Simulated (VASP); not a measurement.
These are PBE GGA, VASP's PBE PAW potentials (set 64) (plane waves; VASP) values and carry that method's errors.

Input for VASP

**INCAR**
```
! general
SYSTEM   =  InP
PREC     =  Accurate
ENCUT    =  480
LREAL    =  F
LASPH    =  T   ! aspherical one-centre terms

! electronic loop
EDIFF    =  1E-7
NELM     =  100   ! most electronic steps
ALGO     =  Normal
LMAXMIX  =  4

! smearing
ISMEAR   =  0   ! Gaussian
SIGMA    =  0.05

! functional
GGA      =  PE   ! PBE

! ions
ISIF     =  2   ! forces and stress, cell fixed

! output
LWAVE    =  F
LCHARG   =  F
```

File POSCAR:
```
InP
1
    0.0000000000     2.9779739867     2.9779739867
    2.9779739867     0.0000000000     2.9779739867
    2.9779739867     2.9779739867     0.0000000000
In P
1 1
Direct
  0.0000000000   0.0000000000   0.0000000000
  0.2416050308   0.2583949692   0.2583949692
```

### KPOINTS
```
Automatic mesh
0
Gamma
8 8 8
0 0 0
```

POTCAR, in this order: In_d P (PBE.64 set). Program: vasp_std.

Unless said otherwise, spin-orbit coupling is left out, though it shifts the bands of the heavy elements here.

Problem. Predict the energy per atom (σ→0), largest force, band gap (on the k-mesh).

Solution. 
- energy per atom (σ→0): -405.1 kJ/mol of atoms
- band gap (on the k-mesh): 0.36 eV
- largest force: 0.361 eV/Å

File OSZICAR:
```
...
DAV:  10    -0.839724164400E+01   -0.37928E-04   -0.19960E-04  3149   0.121E-01    0.129E-01
DAV:  11    -0.839729959978E+01   -0.57956E-04   -0.47713E-05  2840   0.513E-02    0.434E-02
DAV:  12    -0.839731431312E+01   -0.14713E-04   -0.43187E-05  2854   0.111E-01    0.201E-02
DAV:  13    -0.839731452109E+01   -0.20797E-06   -0.21336E-06  3088   0.147E-02    0.172E-02
DAV:  14    -0.839731479522E+01   -0.27413E-06   -0.96502E-07  2705   0.103E-02    0.523E-03
DAV:  15    -0.839731491562E+01   -0.12040E-06   -0.75871E-08  2365   0.209E-03    0.274E-03
DAV:  16    -0.839731491882E+01   -0.31987E-08   -0.12817E-08  1395   0.208E-03
   1 F= -.83973149E+01 E0= -.83973149E+01  d E =-.203008E-09
```

The compound is InP in the zinc blende structure. This cell was strained or had an atom moved on purpose.
